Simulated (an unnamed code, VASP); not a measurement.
# Cross-check of Te2Mo between VASP and the unnamed code, part 2 of 2

Wanted: the spread between two codes on one cell, functional and k mesh. The cell is taken from a series of runs on this material, whose earlier steps may have relaxed, scaled, displaced or heated it; both programs get it as it stands.

VASP 6.6.1 and the unnamed code.

So far: The starting structure; the unnamed code: zone-centre phonons, PBEsol.

### 3. VASP: zone-centre phonons, PBEsol

Level of this step: PBEsol, no spin polarisation; plane waves and PAW (Mo_sv, Te) (VASP).

The same cell, functional, mesh and smearing now go to VASP, with its own data sets.

Lines of VASP's logs that name or quote its potential files are left out.

Input file INCAR:

```
SYSTEM = Te2Mo
PREC = Accurate
ENCUT = 500
EDIFF = 1E-08
NELM = 120
ISMEAR = 1
SIGMA = 0.2
LREAL = .FALSE.
ALGO = Normal
GGA = PS
NBANDS = 19
LASPH = .TRUE.
LORBIT = 11
LWAVE = .FALSE.
LCHARG = .FALSE.
ISIF = 2
IBRION = 8
GGA_COMPAT = .FALSE.
NELMDL = -8
KPAR = 2
```

Input file POSCAR:

```
Te2Mo
1.0
    3.4296028271      0.0000000000      0.0000000000
   -1.7148014135      2.9107207097      0.0000000000
    0.0000000000      0.0000000000     30.4240000000
Mo Te
1 2
Direct
    0.0000000000      0.0000000000      0.3286878780
    0.3355030234      0.6710060468      0.3904758112
    0.6644969766      0.3289939532      0.2668999448
```

Input file KPOINTS:

```
Automatic mesh
0
Gamma
15 15 1
0 0 0
```

Potentials, in the order of the species: Mo_sv and Te (PBE family, release 64).

Command:

```sh
$ mpirun -np 2 vasp_std
```

Numbers of over 12 decimals in the logs are rounded to 6 here.

Output:

```text
[banner, memory and clock lines left out]
running    2 mpi-ranks, on    1 nodes
 distrk:  each k-point on    1 cores,    2 groups
 distr:  one band on    1 cores,    1 groups

 POSCAR found type information on POSCAR MoTe
 POSCAR found :  2 types and       3 ions
|                                                                             |
|               ----> ADVICE to this user running VASP <----                  |
|                                                                             |
|     You enforced a specific xc type in the INCAR file but a different       |
|     [... a line on the potential file left out ...]
|     I HOPE YOU KNOW WHAT YOU ARE DOING!                                     |
|                                                                             |

 LDA part: xc-table for (Slater+PW92), standard interpolation
 POSCAR, INCAR and KPOINTS ok, starting setup
 FFT: planning ... GRIDC
 FFT: planning ... GRID_SOFT
 FFT: planning ... GRID
 WAVECAR not read
 entering main loop
       N       E                     dE             d eps       ncg     rms          rms(c)
DAV:   1     0.132266098616E+03    0.13227E+03   -0.12067E+04  3456   0.972E+02
DAV:   2    -0.949284859316E+01   -0.14176E+03   -0.13967E+03  3444   0.196E+02
DAV:   3    -0.196333218967E+02   -0.10140E+02   -0.10036E+02  3413   0.467E+01
DAV:   4    -0.198392162869E+02   -0.20589E+00   -0.20530E+00  3642   0.676E+00
DAV:   5    -0.198415144008E+02   -0.22981E-02   -0.22976E-02  3389   0.776E-01
DAV:   6    -0.198415741279E+02   -0.59727E-04   -0.59726E-04  3663   0.101E-01
DAV:   7    -0.198415749619E+02   -0.83403E-06   -0.83394E-06  3393   0.119E-02
DAV:   8    -0.198415749881E+02   -0.26138E-07   -0.25581E-07  3704   0.157E-03    0.168E+01
DAV:   9    -0.193436231564E+02    0.49795E+00   -0.35470E+00  2570   0.112E+01    0.622E+00
DAV:  10    -0.193860711165E+02   -0.42448E-01   -0.45389E+00  2616   0.934E+00    0.435E+00
DAV:  11    -0.190986440015E+02    0.28743E+00   -0.16559E+00  2547   0.619E+00    0.154E+00
DAV:  12    -0.191041393605E+02   -0.54954E-02   -0.94915E-02  2923   0.162E+00    0.980E-01
DAV:  13    -0.190959819856E+02    0.81574E-02   -0.54271E-02  2664   0.136E+00    0.205E-01
DAV:  14    -0.190958715347E+02    0.11045E-03   -0.17591E-03  2838   0.264E-01    0.118E-01
[...]
DAV:  25    -0.190966486601E+02   -0.26310E-05   -0.50456E-08  2635   0.576E-04    0.854E-04
DAV:  26    -0.190966501643E+02   -0.15043E-05   -0.17572E-08  2429   0.610E-04    0.434E-04
DAV:  27    -0.190966511241E+02   -0.95972E-06   -0.16912E-08  2540   0.604E-04    0.514E-04
DAV:  28    -0.190966513469E+02   -0.22283E-06    0.95140E-10  2187   0.170E-04    0.208E-04
DAV:  29    -0.190966514373E+02   -0.90400E-07    0.14385E-09  2036   0.157E-04    0.464E-05
DAV:  30    -0.190966514631E+02   -0.25826E-07    0.24565E-09  1907   0.650E-05    0.340E-05
DAV:  31    -0.190966514752E+02   -0.12115E-07    0.25849E-09  1777   0.271E-05    0.165E-05
DAV:  32    -0.190966514781E+02   -0.28845E-08    0.26540E-09  1632   0.176E-05
   1 F= -.19096651E+02 E0= -.19098752E+02  d E =0.630307E-02
 Linear response reoptimize wavefunctions to high precision
DAV:   1    -0.190966514792E+02   -0.10482E-08    0.26639E-09  1912   0.779E-06
DAV:   2    -0.190966514792E+02   -0.10914E-10    0.26673E-09  1520   0.278E-06
DAV:   3    -0.190966514792E+02   -0.72760E-11    0.26581E-09  1486   0.149E-06
 Linear response DOF=           6
 Linear response progress:
  Degree of freedom:   1/  6
       N       E                     dE             d eps       ncg     rms          rms(c)
RMM:   1    -0.778418245116E+00   -0.77842E+00    0.41616E+00  2605   0.211E+01
RMM:   2    -0.575989128252E+00    0.20243E+00   -0.30883E-01  3689   0.382E+00    0.113E-01
RMM:   3    -0.576688495382E+00   -0.69937E-03   -0.56164E-03  4807   0.509E-01    0.579E-02
RMM:   4    -0.576047996430E+00    0.64050E-03   -0.44969E-04  5368   0.134E-01    0.234E-02
[...]
RMM:  19    -0.575944076698E+00   -0.85507E-07    0.53049E-08  5335   0.159E-05    0.847E-07
RMM:  20    -0.575944134287E+00   -0.57589E-07    0.11124E-08  5530   0.110E-05    0.280E-06
RMM:  21    -0.575944164004E+00   -0.29717E-07   -0.90864E-09  5476   0.664E-06    0.360E-06
RMM:  22    -0.575944193604E+00   -0.29599E-07   -0.54715E-10  5155   0.529E-06    0.450E-06
RMM:  23    -0.575944184528E+00    0.90752E-08    0.27520E-10  3024   0.316E-06    0.413E-06
 first order change of Fermi-energy   0.53236E-03
 force on displaced ion       1 direction 1 :  -8.414   0.000   0.000
 Linear response progress:
  Degree of freedom:   2/  6
       N       E                     dE             d eps       ncg     rms          rms(c)
RMM:   1    -0.773932673922E+00   -0.77393E+00    0.42257E+00  2588   0.212E+01
RMM:   2    -0.572926116793E+00    0.20101E+00   -0.30875E-01  3658   0.382E+00    0.115E-01
RMM:   3    -0.573599045747E+00   -0.67293E-03   -0.56541E-03  4830   0.515E-01    0.586E-02
RMM:   4    -0.572931780744E+00    0.66727E-03   -0.49295E-04  5466   0.141E-01    0.243E-02
RMM:   5    -0.572747052136E+00    0.18473E-03   -0.77240E-05  5536   0.463E-02    0.554E-03
RMM:   6    -0.572778427876E+00   -0.31376E-04   -0.15211E-05  5321   0.167E-02    0.371E-03
RMM:   7    -0.572803880261E+00   -0.25452E-04   -0.44658E-06  5075   0.796E-03    0.164E-03
[...]
Linear response progress:
  Degree of freedom:   3/  6
       N       E                     dE             d eps       ncg     rms          rms(c)
RMM:   1    -0.927561957255E+00   -0.92756E+00    0.47442E+00  2501   0.218E+01
RMM:   2    -0.732077902829E+00    0.19548E+00   -0.32185E-01  3733   0.372E+00    0.141E-01
RMM:   3    -0.732232017610E+00   -0.15411E-03   -0.52558E-03  4646   0.507E-01    0.813E-02
RMM:   4    -0.731543359700E+00    0.68866E-03   -0.48185E-04  5341   0.140E-01    0.462E-02
RMM:   5    -0.731223116967E+00    0.32024E-03   -0.72033E-05  4905   0.489E-02    0.177E-02
RMM:   6    -0.731199222245E+00    0.23895E-04   -0.23392E-05  5485   0.187E-02    0.479E-03
RMM:   7    -0.731222904374E+00   -0.23682E-04   -0.21245E-06  4855   0.774E-03    0.371E-03
RMM:   8    -0.731225550631E+00   -0.26463E-05    0.95748E-07  5530   0.275E-03    0.345E-03
RMM:   9    -0.731225228195E+00    0.32244E-06    0.22933E-06  5766   0.113E-03    0.369E-03
RMM:  10    -0.731226802557E+00   -0.15744E-05    0.71338E-07  4800   0.794E-04    0.220E-03
RMM:  11    -0.731229055138E+00   -0.22526E-05    0.43794E-07  4705   0.736E-04    0.639E-04
RMM:  12    -0.731230265649E+00   -0.12105E-05   -0.24065E-07  5387   0.355E-04    0.435E-04
RMM:  13    -0.731232359118E+00   -0.20935E-05    0.21037E-07  5432   0.358E-04    0.129E-04
RMM:  14    -0.731233720004E+00   -0.13609E-05   -0.14249E-07  5454   0.317E-04    0.166E-04
RMM:  15    -0.731233259746E+00    0.46026E-06    0.96825E-08  4717   0.145E-04    0.118E-04
RMM:  16    -0.731233161350E+00    0.98395E-07    0.38058E-08  5280   0.648E-05    0.999E-05
RMM:  17    -0.731232685035E+00    0.47631E-06   -0.17663E-08  4990   0.927E-05    0.154E-05
RMM:  18    -0.731232627672E+00    0.57363E-07    0.34130E-08  5503   0.370E-05    0.664E-06
RMM:  19    -0.731232638219E+00   -0.10547E-07   -0.81943E-09  5599   0.158E-05    0.186E-06
RMM:  20    -0.731232637145E+00    0.10736E-08   -0.75973E-09  5490   0.847E-06    0.141E-06
 first order change of Fermi-energy   0.51006E-03
 force on displaced ion       1 direction 3 :  -0.000  -0.201 -16.102
 Linear response progress:
  Degree of freedom:   4/  6
       N       E                     dE             d eps       ncg     rms          rms(c)
RMM:   1    -0.389389733057E-01   -0.38939E-01   -0.15406E-02 10590   0.916E-01
RMM:   2    -0.354859692416E-01    0.34530E-02   -0.39025E-03  7304   0.298E-01    0.685E-02
RMM:   3    -0.355465733571E-01   -0.60604E-04   -0.27844E-04  7357   0.728E-02    0.387E-02
RMM:   4    -0.355523060451E-01   -0.57327E-05   -0.21860E-05  7581   0.227E-02    0.238E-02
RMM:   5    -0.355622472430E-01   -0.99412E-05   -0.90839E-06  7200   0.154E-02    0.260E-03
RMM:   6    -0.355561566107E-01    0.60906E-05    0.13659E-07  7787   0.395E-03    0.847E-04
RMM:   7    -0.355536695719E-01    0.24870E-05    0.36526E-08  7473   0.111E-03    0.600E-04
RMM:   8    -0.355532088277E-01    0.46074E-06    0.14092E-08  7328   0.484E-04    0.455E-04
RMM:   9    -0.355529798089E-01    0.22902E-06   -0.11688E-08  7583   0.218E-04    0.703E-05
RMM:  10    -0.355529614375E-01    0.18371E-07    0.31859E-09  8302   0.659E-05    0.328E-05
RMM:  11    -0.355529548786E-01    0.65589E-08   -0.40678E-09  7746   0.156E-05    0.132E-05
 first order change of Fermi-energy  -0.25454E-03
 force on displaced ion       2 direction 1 :  -5.064   0.002   0.002
 Linear response progress:
  Degree of freedom:   5/  6
       N       E                     dE             d eps       ncg     rms          rms(c)
RMM:   1    -0.383715786139E-01   -0.38372E-01   -0.17205E-02  6012   0.907E-01
RMM:   2    -0.348981046726E-01    0.34735E-02   -0.38835E-03  4109   0.294E-01    0.679E-02
RMM:   3    -0.349533455451E-01   -0.55241E-04   -0.27078E-04  4130   0.709E-02    0.381E-02
RMM:   4    -0.349579744307E-01   -0.46289E-05   -0.20244E-05  4267   0.225E-02    0.236E-02
RMM:   5    -0.349663035113E-01   -0.83291E-05   -0.52090E-06  3924   0.167E-02    0.736E-03
RMM:   6    -0.349645930682E-01    0.17104E-05   -0.28423E-06  3914   0.840E-03    0.182E-03
RMM:   7    -0.349593026671E-01    0.52904E-05   -0.30696E-07  4454   0.271E-03    0.603E-04
RMM:   8    -0.349579468657E-01    0.13558E-05   -0.42054E-08  4452   0.550E-04    0.448E-04
RMM:   9    -0.349577298506E-01    0.21702E-06    0.10186E-08  4309   0.202E-04    0.146E-04
RMM:  10    -0.349576512562E-01    0.78594E-07    0.45745E-09  4531   0.815E-05    0.347E-05
RMM:  11    -0.349576174084E-01    0.33848E-07    0.36122E-09  4410   0.224E-05    0.724E-06
RMM:  12    -0.349576203727E-01   -0.29642E-08   -0.13998E-09  4317   0.970E-06    0.273E-06
 first order change of Fermi-energy  -0.20800E-01
 force on displaced ion       2 direction 2 :  -0.000  -5.203  -0.107
 Linear response progress:
  Degree of freedom:   6/  6
       N       E                     dE             d eps       ncg     rms          rms(c)
RMM:   1    -0.951771295345E-01   -0.95177E-01    0.20486E-02  6015   0.114E+00
RMM:   2    -0.902302339936E-01    0.49469E-02   -0.64195E-03  4193   0.369E-01    0.200E-01
RMM:   3    -0.901811388711E-01    0.49095E-04   -0.10131E-03  3814   0.175E-01    0.183E-01
RMM:   4    -0.901193019838E-01    0.61837E-04   -0.22125E-04  3818   0.851E-02    0.112E-01
RMM:   5    -0.901721824920E-01   -0.52881E-04   -0.13083E-04  3828   0.642E-02    0.935E-02
RMM:   6    -0.901467407452E-01    0.25442E-04   -0.87660E-05  3796   0.571E-02    0.858E-03
RMM:   7    -0.901485996540E-01   -0.18589E-05   -0.83449E-06  4386   0.151E-02    0.817E-03
RMM:   8    -0.901469727254E-01    0.16269E-05   -0.58972E-07  4088   0.440E-03    0.299E-03
RMM:   9    -0.901480284248E-01   -0.10557E-05    0.70160E-08  4314   0.134E-03    0.274E-03
RMM:  10    -0.901512184942E-01   -0.31901E-05   -0.80132E-08  3938   0.106E-03    0.453E-04
RMM:  11    -0.901517413372E-01   -0.52284E-06   -0.16046E-08  4213   0.293E-04    0.222E-04
RMM:  12    -0.901534943427E-01   -0.17530E-05   -0.28463E-09  4233   0.413E-04    0.102E-04
RMM:  13    -0.901543613930E-01   -0.86705E-06   -0.79447E-08  4279   0.202E-04    0.393E-04
RMM:  14    -0.901548243939E-01   -0.46300E-06    0.12821E-08  4414   0.222E-04    0.539E-05
RMM:  15    -0.901549780088E-01   -0.15361E-06   -0.25228E-08  4465   0.114E-04    0.696E-05
RMM:  16    -0.901549709234E-01    0.70854E-08    0.65522E-10  4631   0.853E-05    0.100E-04
 first order change of Fermi-energy  -0.25031E+00
 force on displaced ion       2 direction 3 :  -0.000  -0.111 -10.435
 Linear response finished
```

OUTCAR, selected parts (step 3):

```text
ion  position               nearest neighbor table
   1  0.000  0.000  0.329-   3 2.71   2 2.71   3 2.72   2 2.72   3 2.72   2 2.72
   2  0.336  0.671  0.390-   1 2.71   1 2.72   1 2.72
   3  0.664  0.329  0.267-   1 2.71   1 2.72   1 2.72

  LATTYP: Found a base centered orthorhombic cell.
 ALAT       =     3.4296028271
 B/A-ratio  =     1.6974097914
 C/A-ratio  =     8.8709980525

 Subroutine GETGRP returns: Found  4 space group operations
 (whereof  2 operations were pure point group operations)

The static configuration has the point symmetry C_1h.
 The point group associated with its full space group is C_2h.

 Found     64 irreducible k-points:

   k-points           NKPTS =     64   k-points in BZ     NKDIM =     64   number of bands    NBANDS=     19

   dimension x,y,z NGX =    28 NGY =   28 NGZ =  224
   dimension x,y,z NGXF=    56 NGYF=   56 NGZF=  448

   ENCUT  =  500.0 eV  36.75 Ry    6.06 a.u.   6.25  6.16 55.47*2*pi/ulx,y,z

   NELECT =      26.0000    total number of electrons

 k-points in reciprocal lattice and weights: Automatic mesh
   0.00000000  0.00000000  0.00000000       0.004
   0.06666667  0.00000000  0.00000000       0.018
   0.13333333  0.00000000  0.00000000       0.018
   0.20000000  0.00000000  0.00000000       0.018
   0.26666667  0.00000000  0.00000000       0.018
   0.33333333  0.00000000  0.00000000       0.018
   0.40000000  0.00000000  0.00000000       0.018
   0.46666667 -0.00000000  0.00000000       0.018
   0.00000000  0.06666667  0.00000000       0.009
[...]
0.00000000  0.46666667  0.00000000       0.009
   0.06666667  0.46666667  0.00000000       0.009

 average (electrostatic) potential at core
       1 -82.8174       2 -95.6800       3 -95.6800

  Total        0.0517908      1.4255852      0.0968886      0.0000000     -0.0018612     -0.0000000
  in kB        0.2732140      7.5204369      0.5111196      0.0000000     -0.0098182     -0.0000000
  external PRESSURE =       2.7682568 kB  Pullay stress =       0.0000000 kB

  energy-cutoff  :      500.00
  volume of cell :      303.71
      direct lattice vectors                 reciprocal lattice vectors
     3.429602827  0.000000000  0.000000000     0.291578953  0.171778762  0.000000000
    -1.714801414  2.910720710  0.000000000     0.000000000  0.343557524  0.000000000
     0.000000000  0.000000000 30.424000000     0.000000000  0.000000000  0.032868788

 POSITION                                       TOTAL-FORCE (eV/Angst)
 -----------------------------------------------------------------------------------
      0.00000      0.00000     10.00000         0.000000      0.000000      0.000000
      0.00000      1.95311     11.87984        -0.000000     -0.000545      0.028006
      1.71480      0.95761      8.12016         0.000000      0.000545     -0.028006
 -----------------------------------------------------------------------------------
    total drift:                               -0.000000      0.000001      0.000049

 Eigenvectors and eigenvalues of the dynamical matrix
 ----------------------------------------------------

   1 f  =    7.513765 THz    47.210377 2PiTHz  250.632216 cm-1    31.074420 meV
             X         Y         Z           dx          dy          dz
      0.000000  0.000000 10.000000    -0.000000   -0.023204   -0.852215
      0.000000  1.953111 11.879836     0.000000    0.009879    0.369456
      1.714801  0.957610  8.120164     0.000000    0.009879    0.369456

   2 f  =    5.552090 THz    34.884812 2PiTHz  185.197796 cm-1    22.961590 meV
             X         Y         Z           dx          dy          dz
      0.000000  0.000000 10.000000    -0.000000   -0.852048    0.023035
      0.000000  1.953111 11.879836     0.000000    0.369649   -0.010073
      1.714801  0.957610  8.120164     0.000000    0.369649   -0.010073

   3 f  =    5.430446 THz    34.120501 2PiTHz  181.140195 cm-1    22.458512 meV
             X         Y         Z           dx          dy          dz
      0.000000  0.000000 10.000000    -0.852528    0.000000   -0.000000
      0.000000  1.953111 11.879836     0.369591   -0.000000    0.000000
      1.714801  0.957610  8.120164     0.369591   -0.000000    0.000000

   4 f  =    4.955671 THz    31.137398 2PiTHz  165.303385 cm-1    20.494998 meV
             X         Y         Z           dx          dy          dz
      0.000000  0.000000 10.000000    -0.000000    0.000000    0.000000
      0.000000  1.953111 11.879836     0.000000    0.012699    0.706993
      1.714801  0.957610  8.120164    -0.000000   -0.012699   -0.706993

   5 f  =    3.389779 THz    21.298608 2PiTHz  113.070847 cm-1    14.018992 meV
             X         Y         Z           dx          dy          dz
      0.000000  0.000000 10.000000    -0.000000   -0.000000    0.000000
      0.000000  1.953111 11.879836     0.000000    0.706993   -0.012699
      1.714801  0.957610  8.120164    -0.000000   -0.706993    0.012699

   6 f  =    3.367930 THz    21.161328 2PiTHz  112.342049 cm-1    13.928633 meV
             X         Y         Z           dx          dy          dz
      0.000000  0.000000 10.000000    -0.000000    0.000000   -0.000000
      0.000000  1.953111 11.879836    -0.707107    0.000000   -0.000000
      1.714801  0.957610  8.120164     0.707107   -0.000000    0.000000

   7 f/i=    0.000176 THz     0.001106 2PiTHz    0.005871 cm-1     0.000728 meV
             X         Y         Z           dx          dy          dz
      0.000000  0.000000 10.000000     0.522681   -0.000000   -0.000000
      0.000000  1.953111 11.879836     0.602829   -0.000000   -0.000000
      1.714801  0.957610  8.120164     0.602829   -0.000000   -0.000000

   8 f/i=    0.000576 THz     0.003620 2PiTHz    0.019217 cm-1     0.002383 meV
             X         Y         Z           dx          dy          dz
      0.000000  0.000000 10.000000    -0.000000   -0.056271   -0.519619
      0.000000  1.953111 11.879836    -0.000000   -0.064994   -0.599325
      1.714801  0.957610  8.120164    -0.000000   -0.064994   -0.599325

   9 f/i=    0.002307 THz     0.014496 2PiTHz    0.076957 cm-1     0.009541 meV
             X         Y         Z           dx          dy          dz
      0.000000  0.000000 10.000000    -0.000000    0.519913   -0.056523
      0.000000  1.953111 11.879836    -0.000000    0.599198   -0.064885
      1.714801  0.957610  8.120164    -0.000000    0.599198   -0.064885

 ELASTIC MODULI CONTR FROM IONIC RELAXATION (kBar)
 Direction    XX          YY          ZZ          XY          YZ          ZX
 --------------------------------------------------------------------------------
 XX        -100.2534    -51.3397   -192.5292     -0.0000     67.6468      0.0000
 YY         -51.3397    -94.9371   -184.5718     -0.0000    -73.0993     -0.0000
 ZZ        -192.5292   -184.5718   -477.4233     -0.0000     -5.0329     -0.0000
 XY          -0.0000     -0.0000     -0.0000    -22.2158     -0.0000     63.3360
 YZ          67.6468    -73.0993     -5.0329     -0.0000   -214.7465     -0.0000
 ZX           0.0000     -0.0000     -0.0000     63.3360     -0.0000   -180.5671
 --------------------------------------------------------------------------------
```

### 4. Differences

Known differences besides the potentials themselves: the unnamed code cuts the interaction across the vacuum, VASP repeats the sheet without a dipole correction; the data sets hold 46 valence electrons in the unnamed code (on its PAW soft_1 files) and 26 in VASP; the cutoff is 420 eV in the unnamed code and 500 eV in VASP; the unnamed code makes its cores anew for this functional, VASP keeps those of its PBE data sets. Total energies have different zeros and are not compared.

The two programs side by side:

```tsv
quantity	unnamed code	VASP	difference
optical mode 1 (cm⁻¹)	112.2	112.3	-0.09 %
optical mode 2 (cm⁻¹)	113.1	113.1	+0.02 %
optical mode 3 (cm⁻¹)	164.8	165.3	-0.29 %
optical mode 4 (cm⁻¹)	181.1	181.1	-0.05 %
optical mode 5 (cm⁻¹)	185.3	185.2	+0.04 %
optical mode 6 (cm⁻¹)	247.9	250.6	-1.07 %
```

Modes are paired by rising frequency, not by their patterns, so a pair may set unlike modes beside each other; they are those without the splitting of longitudinal modes. Where the cell holds vacuum, a pressure given here is an average over it and none of the material.

### 5. Results

| Property | Result |
| --- | --- |
| r.m.s. difference of the optical zone-centre modes, each program's sorted by frequency (zone-centre phonons, PBEsol) | 1.1 cm⁻¹ |
| difference in optical mode 6 (zone-centre phonons, PBEsol) | -1.1 % |

**Reading.** The r.m.s. difference of the optical zone-centre modes, each program's sorted by frequency is 1.1 cm⁻¹ (zone-centre phonons, PBEsol). The data sets hold unlike numbers of valence electrons (46 in the unnamed code and 26 in VASP), so part of the differences may come from the potentials. Among the rows given in per cent, the largest difference of the zone-centre phonons, PBEsol pair is in optical mode 6, -1.1 %. How closely two codes agree says nothing of how well the functional describes the real material.

[Lines on the potential files, build, host, timing and source positions are cut from VASP's logs without a mark.]

[Logs are printed without paths, hosts, clocks, repeated set-up lines and the standing remarks that a program may print on its own settings, such as how far it seeks lower states.]

[Hosts, paths, dates, database ids (printed as entryN), source tags and the programs' standing remarks are cut or masked in the printed files.]

[VASP runs that did not converge can be left out without a line of their own.]
